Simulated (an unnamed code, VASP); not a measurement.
# Cross-check of HfSeS (1T-HfSSe bilayer, AA) between VASP and the unnamed code

One calculation is typed for both programs; each brings its own data sets. How far apart do they land? Of the first pair: The structure shown is the start of the unnamed-code relaxation below; VASP solves that cell, so the two are compared at the walk's first step.

Method: plane waves, with VASP 6.6.1 beside it; PBE with D3(BJ), in the unnamed code.

**1. Starting point**

The cell holds 6 atoms: 2 Se, 2 Hf and 2 S. Its edges and angles: a = 3.700 Å, b = 3.700 Å, c = 50.574 Å, α = 90.0°, β = 90.0°, γ = 120.0°. Vacuum lies along c.

**2. The unnamed code: relaxation, PBE with D3(BJ)**

The unnamed code runs on its default PAW (the set named soft_2) files.

The two programs are compared at the cell with which this relaxation starts, whose forces are those of its first step.

input.yaml

```yaml
crystal:
  lattice:
    - [3.7, 0.0, 0.0]
    - [-1.85, 3.204293994, 0.0]
    - [0.0, 0.0, 50.5742431526]
  atoms:
    - { symbol: Se, position: [0.6666666667, 0.3333333333, 0.4033673809] }
    - { symbol: Hf, position: [0.0, 0.0, 0.4390063272] }
    - { symbol: S, position: [0.3333333333, 0.6666666667, 0.469846311] }
    - { symbol: Se, position: [0.6666666667, 0.3333333333, 0.530153689] }
    - { symbol: Hf, position: [0.0, 0.0, 0.5657926353] }
    - { symbol: S, position: [0.3333333333, 0.6666666667, 0.5966326191] }
  periodic: [true, true, false]
kpoints:
  mp_grid: { grid: [12, 12, 1] }
hamiltonian:
  xc: pbe
  dispersion: d3bj
scf:
  occupations: { method: fermi_dirac, width: 0.05 }
  convergence: { dr2_threshold: 1.0e-09 }
relax:
  f_tol: 0.004
  max_steps: 90
  cell: {}
output:
  write_potential: true
  write_density: true
  volumetric_format: npy
```

Launch:

```bash
dft run input.yaml --threads 4 --pin off --max-ram 16384MiB --backend cpu --events-out ev --progress --plain --runs-dir out
```

Numbers of over 12 decimals in the logs are rounded to 6 here.

The program printed:

```text
Warning: relax.cell: scf.convergence.dr2_threshold = 1e-9 eV is looser than the 1.53444564969e-10 eV advised for a relaxation that steers and ends on the stress (1e-10 eV for each atom of the cell: 6, times the square of relax.cell.stress_2d_tol = 0.05 N/m over 19.8 Å (the atoms' height at the walk's start and 5 Å past either face), 2.529e-2 GPa, over a crystal's default 0.05). What an SCF threshold leaves in a stress goes as its square root, and in the free energy as the threshold itself, and one threshold admits the most on a small cell: [figures from the program's tests cut] Set scf.convergence.dr2_threshold to 1.53444564969e-10 eV or tighter. [rest of the remark cut]
Engine: dft, aarch64-unknown-linux-gnu
Pseudopotentials: kind: paw
Pseudopotential: Se, paw, valence charge 16, recommended cutoff 420 eV (normal), Se.paw
Pseudopotential: Hf, paw, valence charge 26, recommended cutoff 420 eV (normal), Hf.paw
Pseudopotential: S, paw, valence charge 6, recommended cutoff 420 eV (normal), S.paw
Functional definition: PBE
  parameter kappa = 0.804
  parameter beta = 0.066725
  exchange = pbe_x(kappa = kappa, mu = beta*pi^2/3)
  correlation = pbe_c(beta = beta)
Crystal: 6 atoms, lattice volume = 599.603 Å³
Basis set: ecut = 420 eV, 11773 PW (Γ), exchange–correlation on 50×50×720 points (8 copies of the dense FFT grid, shifted against one another)
Bands: 58, of which v1, the nominal top of the filled ones, is band 48 counted from 1 (47 counted from 0)
Symmetry: 6 space group operations
Space group: P3m1 (ITA 156), of the structure as read, at distance tolerance 8.4e-5 Å
k-points: 19 of 144 (time reversal used)
Non-local potential: Se, projectors of the file, l = 0: 2, l = 1: 2, l = 2: 3, l = 3: 1
Non-local potential: Hf, projectors of the file, l = 0: 3, l = 1: 2, l = 2: 2, l = 3: 3
Non-local potential: S, projectors of the file, l = 0: 2, l = 1: 2, l = 2: 2
PAW form: soft (Blöchl's): semilocal exchange-correlation on the pseudo side does not see the compensation charge
PAW one-centre angular grid: Se, 590 points (default); XC on 64 Gauss nodes
PAW one-centre angular grid: Hf, 590 points (default); XC on 64 Gauss nodes
PAW one-centre angular grid: S, 110 points (default); XC on 64 Gauss nodes
Initial density: superposition of atomic densities (neutral atoms: chi_scale 0, normalization atom), corrected by the library's trained network
Initial wavefunctions: pseudopotential atomic-orbital guess
Functional: x = pbe(κ = 0.804, μ = 0.219515), c = pbe(β = 0.066725)
SCF iter   1: F=—  HF=-44194.800446 eV  |F-HF|=—  |Δ(HF+E_count)|=         —  Δρ=1.16e-3  dr2=1.01e-1  ethr=1.77e-3  ⟨swp⟩=11.0  Hψ=5596  notcnv=0  defer=14
preconditioner: auto → LDOS  [insulator: Δε(μ)=0.123 eV  Ē_g=11.771 eV  σ=0.050 eV  W_gap=0.52  n_scr=74 (ndim 8)  ℏωp=11.7 eV  f_vac=0.741  D(μ)=0.33/eV (n_scr^D=4)  ε∞_Penn≈2.0  β→1.0]
SCF iter   2: F=—  HF=-44194.892899 eV  |F-HF|=—  |Δ(HF+E_count)|=   9.25e-2  Δρ=3.97e-3  dr2=1.25e0  ethr=1.05e-4  ⟨swp⟩=4.1  Hψ=2554  notcnv=0  defer=71
SCF iter   3: F=—  HF=-44194.801856 eV  |F-HF|=—  |Δ(HF+E_count)|=   9.10e-2  Δρ=1.20e-3  dr2=4.58e-2  ethr=1.05e-4  ⟨swp⟩=4.0  Hψ=2303  notcnv=0  defer=71
SCF iter   4: F=—  HF=-44194.795169 eV  |F-HF|=—  |Δ(HF+E_count)|=   6.69e-3  Δρ=2.09e-4  dr2=2.20e-3  ethr=4.77e-5  ⟨swp⟩=2.4  Hψ=1620  notcnv=0  defer=71
SCF iter   5: F=—  HF=-44194.795243 eV  |F-HF|=—  |Δ(HF+E_count)|=   7.40e-5  Δρ=1.03e-4  dr2=3.43e-4  ethr=2.29e-6  ⟨swp⟩=3.0  Hψ=1877  notcnv=0  defer=71
SCF iter   6: F=—  HF=-44194.795213 eV  |F-HF|=—  |Δ(HF+E_count)|=   3.07e-5  Δρ=3.70e-5  dr2=4.04e-5  ethr=3.57e-7  ⟨swp⟩=2.8  Hψ=1837  notcnv=0  defer=71
SCF iter   7: F=—  HF=-44194.795226 eV  |F-HF|=—  |Δ(HF+E_count)|=   1.37e-5  Δρ=2.19e-5  dr2=1.75e-5  ethr=4.21e-8  ⟨swp⟩=3.0  Hψ=1863  notcnv=0  defer=71
SCF iter   8: F=—  HF=-44194.795230 eV  |F-HF|=—  |Δ(HF+E_count)|=   3.93e-6  Δρ=9.21e-6  dr2=2.29e-6  ethr=1.82e-8  ⟨swp⟩=2.4  Hψ=1393  notcnv=0  defer=71
SCF iter   9: F=—  HF=-44194.795285 eV  |F-HF|=—  |Δ(HF+E_count)|=   5.48e-5  Δρ=3.29e-6  dr2=6.77e-7  ethr=2.38e-9  ⟨swp⟩=2.8  Hψ=1709  notcnv=0  defer=71
SCF iter  10: F=—  HF=-44194.795285 eV  |F-HF|=—  |Δ(HF+E_count)|=   6.88e-8  Δρ=2.38e-6  dr2=2.00e-7  ethr=7.06e-10  ⟨swp⟩=2.9  Hψ=1559  notcnv=0  defer=71
SCF iter  11: F=—  HF=-44194.795285 eV  |F-HF|=—  |Δ(HF+E_count)|=   8.85e-8  Δρ=6.84e-7  dr2=7.56e-9  ethr=2.08e-10  ⟨swp⟩=2.9  Hψ=1646  notcnv=0  defer=71
[...]
preconditioner: auto → Resta (q_TF=auto, 2.016 Å⁻¹)  ε∞=2.0  [insulator: Δε(μ)=0.642 eV  Ē_g=12.057 eV  σ=0.050 eV  W_gap=1.00  n_scr=74 (ndim 8)  ℏωp=11.8 eV  f_vac=0.755  D(μ)=0.00/eV (n_scr^D=0)  ε∞_Penn≈2.0  vacuum switching on, ρ_ref=1.1e-2 e/Å³]
SCF iter   2: F=—  HF=-44195.459914 eV  |F-HF|=—  |Δ(HF+E_count)|=   6.18e-5  Δρ=4.76e-6  dr2=5.05e-8  ethr=7.53e-11  ⟨swp⟩=5.1  Hψ=3969  notcnv=0
SCF iter   3: F=—  HF=-44195.459914 eV  |F-HF|=—  |Δ(HF+E_count)|=   9.14e-9  Δρ=2.35e-6  dr2=7.56e-9  ethr=5.26e-11  ⟨swp⟩=2.4  Hψ=2078  notcnv=0
SCF iter   4: F=—  HF=-44195.459914 eV  |F-HF|=—  |Δ(HF+E_count)|=   1.06e-8  Δρ=1.09e-6  dr2=8.60e-9  ethr=7.87e-12  ⟨swp⟩=2.9  Hψ=2201  notcnv=0
SCF iter   5: F=-44195.459914 eV  HF=-44195.459914 eV  |F-HF|=5.09e-11  |Δ(HF+E_count)|=  6.98e-10  Δρ=4.12e-7  dr2=8.91e-10  ethr=1.04e-12  ⟨swp⟩=14.7  Hψ=9582  notcnv=0
SCF 7 converged in 5 iterations: F = -44195.459914 eV  dr2 = 8.91e-10
relax step   7: F+E_penalty+E_count = -44195.45991419 eV  Δ(F+E_penalty+E_count) = +3.544e-4 eV  max|allowed force component| = 1.956e-3 eV/Å  Δτ_max = 0.0000 Å  P = +0.000 N/m  Ω = 589.253 Å³  fix = [c, alpha, beta]  reactions: c +0.000 N/m  stress off target by 2.92e-4 N/m on what of the cell is left free  SCF on the basis re-selected at this cell (its energy is not comparable with the rows above)  (5 SCF iters)
basis re-selected at this cell: Δ(F+E_penalty+E_count) = +3.544e-4 eV, ΔP = +0.004 N/m vs the last step (what re-selecting the basis moved, of the pressure what is left beyond the Pulay correction that the steps carried, after the strain that the cell walked since its last selection, with what the two solves' SCF thresholds leave and, on support functions, any second-order correction that the steps lacked; it is no m [...]
WARN: The output density's exchange-correlation potential varies sharply where the density is thin. Do not read a vacuum level from v_tot or v_xc, or from such a field of the output density. On a cell that repeats whose density bears no net charge and no dipole along the vacuum's axis use v_es (v_loc + v_h of the components); under efield.dipole_correction with no amplitude use v_es + v_field, which holds any externa [...]
SCF converged after 5 iterations
Free energy (F): -44195.459914 eV
Harris-Foulkes:  -44195.459914 eV  (|F-HF|=5.09e-11)
Internal energy: -44195.459841 eV  (E = F + TS)
E sigma→0 (E₀):  -44195.459878 eV
Entropy (-TS):   -0.000073 eV (-0.012 meV/atom)
Fermi energy:    -5.397098 eV
--- Per-component energies (eV) ---
  E_band       = -2612.129270
  E_kinetic    = 1293.259682
  E_local      = -662748.023512  (includes V_loc(G=0)·N_el)
  E_nonlocal   = -3623.379836
  E_hartree    = 330044.862872
  E_xc         = -1002.835521
  E_vxc        = -903.667710  (∫ρ·V_xc dr)
  E_paw        = -18875.791007  (= ΣΔE_a)
  E_vpaw       = 3279.948686  (= ΣTr[D̂ρ^β])
  E_aug_tail   = -0.001158  (compensation charges beyond the density's cutoff)
  E_ewald      = 310718.232938
  E_disp       = -1.784301  (pairwise vdW)
  E_smearing   = -0.000073  (= −TS)
  E_closure    = 0.000000  (closes the sum)
  Σ components = -44195.459914   (vs F -44195.459914, Δ=0.00e0)
--- Forces (eV/Å), atoms counted from 1 ---
  atom   1  Se     0.00000000    -0.00000000     0.00064598
  atom   2  Hf    -0.00000000     0.00000000     0.00127826
  atom   3  S      0.00000000     0.00000000     0.00070607
  atom   4  Se     0.00000000    -0.00000000    -0.00056779
  atom   5  Hf     0.00000000     0.00000000    -0.00195428
  atom   6  S     -0.00000000     0.00000000    -0.00009857
  max |Σ_I F_I| component: 9.67e-6 eV/Å
--- 2D stress c σ (N/m, compression-positive) ---
        0.000292      -0.000000      -0.000000
       -0.000000       0.000292      -0.000000
       -0.000000      -0.000000       0.000000
  P = ½ c Tr σ = 0.0003 N/m
--- Band table (eV; the first three rows and the last of 19) ---
  k-point 0: bands = [... 44 lower, -5.7846, -5.7846, -5.6919, -5.6919, -4.1332, -4.1332, -4.1083, -4.1083, ... 6 higher]
  k-point 1: bands = [... 44 lower, -6.3135, -6.2032, -6.0204, -5.9147, -4.1117, -4.0854, -3.8612, -3.8358, ... 6 higher]
  k-point 2: bands = [... 44 lower, -6.8046, -6.4271, -6.3115, -6.2670, -4.2948, -4.2813, -3.3415, -3.3295, ... 6 higher]
  k-point 18: bands = [... 44 lower, -7.9119, -7.9046, -7.7984, -7.7935, -3.3954, -3.3236, -2.9145, -2.7495, ... 6 higher]
  the weakly bound empty levels are not read free of the cell's end (no_gap_told)
--- Relaxed structure (6 steps of the walk, 5 accepted, 1 SCFs on fresh bases) ---
  F+E_penalty+E_count = -44195.45991419 eV   max|allowed force component| = 1.956e-3 eV/Å   (the final SCF, on the basis selected at the relaxed cell)
  cell:  # Å, volume = 589.2529 Å³
    - [3.667928, 0.0, 0]
    - [-1.833964, 3.176519, 0]
    - [0, 0, 50.5742431526]
  atoms:
    - { symbol: Se, position: [0.666667, 0.333333, 0.411051] }
    - { symbol: Hf, position: [0, 0, 0.443423] }
    - { symbol: S, position: [0.333333, 0.666667, 0.471147] }
    - { symbol: Se, position: [0.666667, 0.333333, 0.528930] }
    - { symbol: Hf, position: [0, 0, 0.561232] }
    - { symbol: S, position: [0.333333, 0.666667, 0.589016] }
```

It took 3.2 min on 4 threads of Arm Neoverse V1, shared host; peak memory 1.3 GiB.

**3. VASP: single point, PBE with D3(BJ), start cell, pair 1**

The same cell, functional, mesh and smearing now go to VASP, with its own data sets.

Lines of VASP's logs that name or quote its potential files are left out.

INCAR

```
SYSTEM = HfSeS
PREC = Accurate
ENCUT = 400
EDIFF = 1E-06
NELM = 120
ISMEAR = -1
SIGMA = 0.05
LREAL = .FALSE.
ALGO = Normal
GGA = PE
IVDW = 12
NBANDS = 28
LASPH = .TRUE.
LORBIT = 11
LWAVE = .FALSE.
LCHARG = .FALSE.
ISIF = 2
LDIPOL = .TRUE.
IDIPOL = 3
DIPOL = 0.5 0.5 0.501
LVHAR = .TRUE.
GGA_COMPAT = .FALSE.
EFERMI = MIDGAP
NELMDL = -8
KPAR = 2
```

POSCAR

```
HfSeS
1.0
    3.7000000000      0.0000000000      0.0000000000
   -1.8500000000      3.2042940000      0.0000000000
    0.0000000000      0.0000000000     50.5742430000
Se Hf S
2 2 2
Direct
    0.6666666667      0.3333333333      0.4033673821
    0.6666666667      0.3333333333      0.5301536990
    0.0000000000      0.0000000000      0.4390063337
    0.0000000000      0.0000000000      0.5657926308
    0.3333333333      0.6666666667      0.4698463208
    0.3333333333      0.6666666667      0.5966326179
```

KPOINTS

```
Automatic mesh
0
Gamma
12 12 1
0 0 0
```

The projector-augmented-wave data sets are Se, Hf_pv and S (PBE family, release 64).

Launch:

```bash
mpirun -np 2 vasp_std
```

The program printed:

```text
[banner, memory and clock lines left out]
running    2 mpi-ranks, on    1 nodes
 distrk:  each k-point on    1 cores,    2 groups
 distr:  one band on    1 cores,    1 groups

 POSCAR found type information on POSCAR SeHfS
 POSCAR found :  3 types and       6 ions
 LDA part: xc-table for (Slater+PW92), standard interpolation
|                                                                             |
|           W    W    AA    RRRRR   N    N  II  N    N   GGGG   !!!           |
|           W    W   A  A   R    R  NN   N  II  NN   N  G    G  !!!           |
|           W    W  A    A  R    R  N N  N  II  N N  N  G       !!!           |
|           W WW W  AAAAAA  RRRRR   N  N N  II  N  N N  G  GGG   !            |
|           WW  WW  A    A  R   R   N   NN  II  N   NN  G    G                |
|           W    W  A    A  R    R  N    N  II  N    N   GGGG   !!!           |
|                                                                             |
|     One of the lattice vectors is very long (>50 A), but AMIN is rather     |
|     large. This can spoil convergence since charge sloshing might occur     |
|     along the long lattice vector. If problems with convergence are         |
|     observed, try to decrease AMIN to a smaller value (e.g. 0.01).          |
|     Note: This warning only applies if the self-consistency cycle is        |
|     used.                                                                   |
|                                                                             |

 POSCAR, INCAR and KPOINTS ok, starting setup
 FFT: planning ... GRIDC
 FFT: planning ... GRID_SOFT
 FFT: planning ... GRID
 WAVECAR not read
 entering main loop
       N       E                     dE             d eps       ncg     rms          rms(c)
DAV:   1     0.258163016055E+03    0.25816E+03   -0.16038E+04  1368   0.925E+02
DAV:   2    -0.834406341495E+01   -0.26651E+03   -0.26100E+03  1536   0.199E+02
DAV:   3    -0.457703903560E+02   -0.37426E+02   -0.37241E+02  1204   0.742E+01
DAV:   4    -0.469324881693E+02   -0.11621E+01   -0.11560E+01  1400   0.158E+01
DAV:   5    -0.469623144071E+02   -0.29826E-01   -0.29790E-01  1488   0.243E+00
DAV:   6    -0.469631014208E+02   -0.78701E-03   -0.78653E-03  1408   0.396E-01
DAV:   7    -0.469631475990E+02   -0.46178E-04   -0.46174E-04  1536   0.802E-02
DAV:   8    -0.469631487178E+02   -0.11187E-05   -0.11184E-05  1308   0.132E-02    0.549E+01
DAV:   9    -0.434644440633E+02    0.34987E+01   -0.13945E+01  1144   0.130E+01    0.423E+01
DAV:  10    -0.435571212712E+02   -0.92677E-01   -0.59759E+00  1220   0.122E+01    0.125E+01
DAV:  11    -0.432785259178E+02    0.27860E+00   -0.17901E+00  1220   0.694E+00    0.329E+00
DAV:  12    -0.432640701479E+02    0.14456E-01   -0.44723E-01  1168   0.321E+00    0.930E-01
DAV:  13    -0.432673760689E+02   -0.33059E-02   -0.80642E-02  1216   0.125E+00    0.499E-01
DAV:  14    -0.432664694664E+02    0.90660E-03   -0.70280E-03  1476   0.389E-01    0.416E-01
[...]
DAV:  26    -0.432662527479E+02   -0.34709E-04   -0.18877E-06   900   0.469E-03    0.475E-03
DAV:  27    -0.432662555363E+02   -0.27885E-05   -0.21663E-07   596   0.247E-03    0.216E-03
DAV:  28    -0.432662647106E+02   -0.91743E-05   -0.16192E-07   612   0.157E-03    0.115E-03
DAV:  29    -0.432662741169E+02   -0.94063E-05   -0.13533E-07   668   0.138E-03    0.772E-04
DAV:  30    -0.432662802336E+02   -0.61167E-05   -0.14443E-07   628   0.142E-03    0.124E-03
DAV:  31    -0.432662822182E+02   -0.19846E-05   -0.44673E-08   548   0.813E-04    0.769E-04
DAV:  32    -0.432662833482E+02   -0.11300E-05   -0.24257E-08   544   0.579E-04    0.242E-04
DAV:  33    -0.432662839311E+02   -0.58293E-06   -0.10451E-08   536   0.334E-04
   1 F= -.44915679E+02 E0= -.44914940E+02  d E =-.147809E-02
```

Hardware: 2 MPI ranks of Intel Xeon Platinum 8488C (Sapphire Rapids), shared host.

From OUTCAR (step 3):

```text
ion  position               nearest neighbor table
   1  0.667  0.333  0.403-   3 2.80   3 2.80   3 2.80
   2  0.667  0.333  0.530-   4 2.79   4 2.79   4 2.79
   3  0.000  0.000  0.439-   5 2.65   5 2.65   5 2.65   1 2.80   1 2.80   1 2.80
   4  0.000  0.000  0.566-   6 2.65   6 2.65   6 2.65   2 2.79   2 2.79   2 2.79
   5  0.333  0.667  0.470-   3 2.65   3 2.65   3 2.65
   6  0.333  0.667  0.597-   4 2.65   4 2.65   4 2.65

  LATTYP: Found a hexagonal cell.
 ALAT       =     3.7000000000
 C/A-ratio  =    13.6687143243

 Subroutine GETGRP returns: Found  6 space group operations
 (whereof  6 operations were pure point group operations)

The static configuration has the point symmetry C_3v.

 Found     19 irreducible k-points:

   k-points           NKPTS =     19   k-points in BZ     NKDIM =     19   number of bands    NBANDS=     28

   dimension x,y,z NGX =    24 NGY =   24 NGZ =  336
   dimension x,y,z NGXF=    48 NGYF=   48 NGZF=  672

   ENCUT  =  400.0 eV  29.40 Ry    5.42 a.u.   6.03  6.03 82.47*2*pi/ulx,y,z

   NELECT =      44.0000    total number of electrons

 k-points in reciprocal lattice and weights: Automatic mesh
   0.00000000  0.00000000  0.00000000       0.007
   0.08333333 -0.00000000  0.00000000       0.042
   0.16666667 -0.00000000  0.00000000       0.042
   0.25000000 -0.00000000  0.00000000       0.042
   0.33333333  0.00000000  0.00000000       0.042
   0.41666667  0.00000000  0.00000000       0.042
   0.50000000 -0.00000000  0.00000000       0.021
   0.08333333  0.08333333  0.00000000       0.042
   0.16666667  0.08333333  0.00000000       0.083
[...]
0.33333333  0.25000000  0.00000000       0.083
   0.33333333  0.33333333  0.00000000       0.014

 dipolmoment           0.000000      0.000000      0.012558 electrons x Angstroem

 average (electrostatic) potential at core
       1 -60.9909       2 -60.9556       3 -46.9426       4 -46.8778       5 -94.6116
       6 -94.4941

 E-fermi :  -3.2819

 k-point     1 :       0.0000    0.0000    0.0000
  band No.  band energies     occupation
    ...
     18      -4.5150      2.00000
     19      -3.4849      1.96606
     20      -3.4849      1.96606
     21      -3.3935      1.80618
     22      -3.3935      1.80618
     23      -1.9604      0.00000
     24      -1.9604      0.00000
     25      -1.9203      0.00000
     26      -1.8884      0.00000
     27      -1.8884      0.00000
    ...

 k-point     2 :       0.0833   -0.0000    0.0000
  band No.  band energies     occupation
    ...
     18      -4.4627      2.00000
     19      -4.0081      2.00000
     20      -3.9424      2.00000
     21      -3.6778      1.99927
     22      -3.5806      1.99492
     23      -2.0268      0.00000
     24      -1.9519      0.00000
     25      -1.7440      0.00000
     26      -1.6998      0.00000
     27      -1.6729      0.00000
    ...

 k-point     3 :       0.1667   -0.0000    0.0000
  band No.  band energies     occupation
    ...
     18      -5.0429      2.00000
     19      -4.7181      2.00000
     20      -4.3492      2.00000
     21      -4.0204      2.00000
     22      -3.9197      1.99999
     23      -2.2751      0.00000
     24      -2.1938      0.00000
     25      -1.4016      0.00000
     26      -1.3290      0.00000
     27      -1.2579      0.00000
    ...

 Edisp (eV)   -1.64939

  Total      -6.43040    -6.43040   -12.60367     0.00000     0.00000     0.00000
  in kB     -17.18244   -17.18244   -33.67784     0.00000     0.00000     0.00000
  external pressure =      -22.68 kB  Pullay stress =        0.00 kB

  energy-cutoff  :      400.00
  volume of cell :      599.60
      direct lattice vectors                 reciprocal lattice vectors
     3.700000000  0.000000000  0.000000000     0.270270270  0.156040613  0.000000000
    -1.850000000  3.204294000  0.000000000     0.000000000  0.312081226  0.000000000
     0.000000000  0.000000000 50.574243000     0.000000000  0.000000000  0.019772911

 POSITION                                       TOTAL-FORCE (eV/Angst)
 -----------------------------------------------------------------------------------
      1.85000      1.06810     20.40000        -0.000000     -0.000000      1.851451
      1.85000      1.06810     26.81212         0.000000      0.000000      1.803074
      0.00000      0.00000     22.20241        -0.000000     -0.000000     -0.040289
      0.00000      0.00000     28.61453        -0.000000     -0.000000     -0.092741
     -0.00000      2.13620     23.76212        -0.000000     -0.000000     -1.736151
     -0.00000      2.13620     30.17424         0.000000     -0.000000     -1.785344
 -----------------------------------------------------------------------------------
    total drift:                               -0.000000     -0.000000      0.000103

  FREE ENERGIE OF THE ION-ELECTRON SYSTEM (eV)
  ---------------------------------------------------
  free  energy   TOTEN  =       -44.9156786214 eV

  energy  without entropy=      -44.9142005283  energy(sigma->0) =      -44.91493957

 vacuum level on the upper side and lower side of the slab         2.269         2.077

 total charge
# of ion       s       p       d       tot
------------------------------------------
    1        1.469   2.330   0.025   3.824
    2        1.470   2.328   0.026   3.824
    3        0.291   6.408   1.316   8.015
    4        0.292   6.408   1.314   8.014
    5        1.347   2.359   0.000   3.706
    6        1.346   2.362   0.000   3.707
--------------------------------------------------
tot          6.215  22.195   2.681  31.091

[... 3 further parts left out ...]
```

Harder data sets than Hf_pv exist (the GW ones), and pressures, volumes and forces can shift noticeably with them.

[end of part 1 of 2]

[Lines on the potential files, build, host, timing and source positions are cut from VASP's logs without a mark.]

[Logs are printed without paths, hosts, clocks, repeated set-up lines and the standing remarks that a program may print on its own settings, such as how far it seeks lower states.]

[Hosts, paths, dates, database ids (printed as entryN), source tags and the programs' standing remarks are cut or masked in the printed files.]

[VASP runs that did not converge can be left out without a line of their own.]
